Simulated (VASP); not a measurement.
Computed with HSE06 screened hybrid, VASP's PBE PAW potentials (set 64) (plane waves; VASP).

The input files of a VASP run:

### KPOINTS
```
Automatic mesh
0
Gamma
6 6 6
0 0 0
```

POSCAR:
```
EuS
1
    0.0000000000     2.8470830166     2.8470830166
    2.8470830166     0.0000000000     2.8470830166
    2.8470830166     2.8470830166     0.0000000000
Eu S
1 1
Direct
  0.0000000000   0.0000000000   0.0000000000
  0.5000000000   0.5000000000   0.5000000000
```

INCAR:
```
SYSTEM = EuS
PREC = Accurate
ENCUT = 520
EDIFF = 1E-6
NELM = 60
ALGO = Normal
LREAL = .FALSE.
LASPH = .TRUE.
ISMEAR = 0
SIGMA = 0.05
GGA = PE
HFSCREEN = 0.2
AEXX = 0.25
LHFCALC = .TRUE.
PRECFOCK = Fast
ISYM = 3
LMAXMIX = 6
LWAVE = .FALSE.
LCHARG = .FALSE.
ISIF = 2
```

POTCAR, in this order: Eu_2 S (PBE.64 set). Program: vasp_std. Read from the step before: WAVECAR.

The resulting files:

File OUTCAR:
```
 ion  position               nearest neighbor table
   1  0.000  0.000  0.000-   2 2.85   2 2.85   2 2.85   2 2.85   2 2.85   2 2.85
   2  0.500  0.500  0.500-   1 2.85   1 2.85   1 2.85   1 2.85   1 2.85   1 2.85
  LATTYP: Found a face centered cubic cell.
 ALAT       =     5.6941660332
 Subroutine PRICEL returns:
 Original cell was already a primitive cell.
 Subroutine GETGRP returns: Found 48 space group operations
The static configuration has the point symmetry O_h .
The dynamic configuration has the point symmetry O_h .
 Subroutine INISYM returns: Found 48 space group operations
 Subroutine IBZKPT returns following result:
 Found     16 irreducible k-points:

 Following reciprocal coordinates:
            Coordinates               Weight
  0.000000  0.000000  0.000000      1.000000
  0.166667  0.000000  0.000000      8.000000
  0.333333  0.000000  0.000000      8.000000
  0.500000  0.000000  0.000000      4.000000
  0.166667  0.166667  0.000000      6.000000
  0.333333  0.166667  0.000000     24.000000
  0.500000  0.166667  0.000000     24.000000
 -0.333333  0.166667  0.000000     24.000000
 -0.166667  0.166667  0.000000     12.000000
  0.333333  0.333333  0.000000      6.000000
  0.500000  0.333333  0.000000     24.000000
 -0.333333  0.333333  0.000000     12.000000
  0.500000  0.500000  0.000000      3.000000
  0.500000  0.333333  0.166667     24.000000
 -0.333333  0.333333  0.166667     24.000000
 -0.333333  0.500000  0.166667     12.000000
 Subroutine IBZKPT_HF returns following result:
   k-points           NKPTS =     16   k-points in BZ     NKDIM =    216   number of bands    NBANDS=     11
   number of dos      NEDOS =    301   number of ions     NIONS =      2
   total plane-waves  NPLWV =  27000
   dimension x,y,z NGX =    30 NGY =   30 NGZ =   30
   dimension x,y,z NGXF=    60 NGYF=   60 NGZF=   60
   ions per type =               1   1
   PREC   = accura    normal or accurate (medium, high low for compatibility)
...
```

**OSZICAR**
```
       N       E                     dE             d eps       ncg     rms          rms(c)
DAV:   1    -0.120811584532E+02   -0.12081E+02   -0.22878E-01   472   0.408E+00    0.105E+00
DAV:   2    -0.120837452082E+02   -0.25868E-02   -0.47943E-03   558   0.623E-01    0.739E-01
DAV:   3    -0.120836848346E+02    0.60374E-04   -0.10030E-04   557   0.993E-02    0.423E-01
DAV:   4    -0.120836461718E+02    0.38663E-04   -0.18966E-05   581   0.436E-02    0.238E-01
DAV:   5    -0.120836354391E+02    0.10733E-04   -0.93953E-06   581   0.282E-02    0.133E-01
DAV:   6    -0.120836323994E+02    0.30397E-05   -0.29262E-06   423   0.166E-02    0.726E-02
DAV:   7    -0.120836320178E+02    0.38160E-06   -0.86518E-07   287   0.104E-02
   1 F= -.12083632E+02 E0= -.12083632E+02  d E =-.148095E-11
```

OUTCAR:
```
------------------------ aborting loop because EDIFF is reached ----------------------------------------
  FORCE on cell =-STRESS in cart. coord.  units (eV):
  Direction    XX          YY          ZZ          XY          YZ          ZX
  --------------------------------------------------------------------------------------
  Total        1.5194745      1.5194745      1.5194745      0.0000000     -0.0000000      0.0000000
  in kB       52.7440679     52.7440679     52.7440679      0.0000000     -0.0000000      0.0000000
  external PRESSURE =      52.7440679 kB  Pullay stress =       0.0000000 kB
  volume of cell :       46.16
      direct lattice vectors                 reciprocal lattice vectors
     0.000000000  2.847083017  2.847083017    -0.175618342  0.175618342  0.175618342
     2.847083017  0.000000000  2.847083017     0.175618342 -0.175618342  0.175618342
     2.847083017  2.847083017  0.000000000     0.175618342  0.175618342 -0.175618342
  FREE ENERGIE OF THE ION-ELECTRON SYSTEM (eV)
  ---------------------------------------------------
  free  energy   TOTEN  =       -12.0836320178 eV

  energy  without entropy=      -12.0836320178  energy(sigma->0) =      -12.08363202

  exchange ACFDT corr.  =         0.00000000  see jH, gK, PRB 81, 115126
```
(Selected blocks of OUTCAR.)

OUTCAR:
```
 val. band max:        1.8526162418   @ k =   0.0000   0.0000   0.0000

 cond. band min:       4.4442777938   @ k =   0.5000   0.5000   0.0000


 Fermi energy:         2.0728045553

 k-point     1 :       0.0000    0.0000    0.0000
  band No.  band energies     occupation
      1     -15.2404      2.00000
      2     -15.2404      2.00000
      3     -15.2404      2.00000
      4     -10.6909      2.00000
      5       1.8526      2.00000
      6       1.8526      2.00000
      7       1.8526      2.00000
      8       6.8539      0.00000
      9       6.8539      0.00000
     10       6.8539      0.00000
     11       7.4678      0.00000

 k-point     2 :       0.1667    0.0000    0.0000
  band No.  band energies     occupation
      1     -15.4905      2.00000
      2     -15.2498      2.00000
      3     -15.2498      2.00000
      4     -10.2795      2.00000
      5       0.7323      2.00000
      6       1.2800      2.00000
      7       1.2800      2.00000
      8       6.9637      0.00000
      9       7.4262      0.00000
     10       7.4262      0.00000
     11       8.7841      0.00000

 k-point     3 :       0.3333    0.0000    0.0000
  band No.  band energies     occupation
      1     -15.9089      2.00000
      2     -15.2684      2.00000
      3     -15.2684      2.00000
      4      -9.4928      2.00000
      5      -0.8981      2.00000
      6       0.4404      2.00000
      7       0.4404      2.00000
      8       7.6313      0.00000
      9       8.9427      0.00000
     10       8.9427      0.00000
     11      10.5670      0.00000

 k-point     4 :       0.5000    0.0000    0.0000
  band No.  band energies     occupation
      1     -16.0904      2.00000
      2     -15.2776      2.00000
      3     -15.2776      2.00000
      4      -9.0947      2.00000
      5      -1.5965      2.00000
      6       0.1038      2.00000
      7       0.1039      2.00000
      8       8.7889      0.00000
      9       9.8400      0.00000
...
```

The 4f electrons are frozen in the core of the lanthanide potential, so 4f levels, which can set the real gap, and their magnetism are missing.

The compound is EuS in the rock salt structure. This cell is one point of a volume scan, at 0.91 of the reference volume. The cell's shape comes from a PBE relaxation.
